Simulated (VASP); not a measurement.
Here is the system:

```xyz
8
Lattice="4.7547 0.0000 0.0000 0.0000 6.7241 0.0000 0.0000 0.0000 24.6537" Properties=species:S:1:pos:R:3 pbc="T T T"
Te     2.3773     0.0000     8.7609
Te     2.3773     0.0000    13.5155
Te     0.0000     3.3621    11.1382
Te     0.0000     3.3621    15.8928
Sr     2.3773     3.3621     8.7609
Sr     0.0000     0.0000    11.1382
Sr     2.3773     3.3621    13.5155
Sr     0.0000     0.0000    15.8928
```

Method: PBE GGA, VASP's PBE PAW potentials (set 64) (plane waves; VASP 6.6.1). Numerical set-up: PREC = Normal, EDIFF = 1E-5, 400 eV cut-off, 4×3×1 Γ-centred mesh, Gaussian smearing of 0.050 eV, potentials Te Sr_sv.

Task: The ions are relaxed. What does this cell relax into?

Result: 
```xyz
8
Lattice="4.7547 0.0000 0.0000 0.0000 6.7241 0.0000 0.0000 0.0000 24.6537" Properties=species:S:1:pos:R:3 pbc="T T T"
Te     2.3773     0.0000     8.6796
Te     2.3773     0.0000    13.4501
Te     0.0000     3.3621    11.2037
Te     0.0000     3.3621    15.9741
Sr     2.3773     3.3621     9.0441
Sr     0.0000     0.0000    10.9377
Sr     2.3773     3.3621    13.7161
Sr     0.0000     0.0000    15.6097
```

Task: How much energy does the relaxation gain?

Result: The energy (σ→0) changes by -32.7 meV/atom, in 9 ionic steps.

The cell is a thin slab with vacuum, built from SrTe (rock salt): (110) face.
